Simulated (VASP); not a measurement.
Consider the following.

```
Rb
1.0
   -2.86532     2.86532     2.86532
    2.86532    -2.86532     2.86532
    2.86532     2.86532    -2.86532
Rb
1
Cartesian
  0.00000   0.00000   0.00000
```

Method: PBE GGA, VASP's PBE PAW potentials (set 64) (plane waves; VASP). Settings: 520 eV cut-off, 9×9×9 Γ-centred mesh, first-order Methfessel-Paxton smearing of 0.10 eV, potentials Rb_sv.

Problem. The job: Rb (bcc), 1 atom, PBE, static run, 520 eV, 9×9×9 Γ-centred mesh. Roughly how much core time does it take on a busy server core?

Solution. About 40 core-seconds (one run on a shared machine, a rough figure). It had 35 irreducible k-points, 8 bands, up to 2553 plane waves and 11 electronic steps.

The compound is Rb in the bcc structure. This cell is one point of a volume scan, at 1.03 of the reference volume.
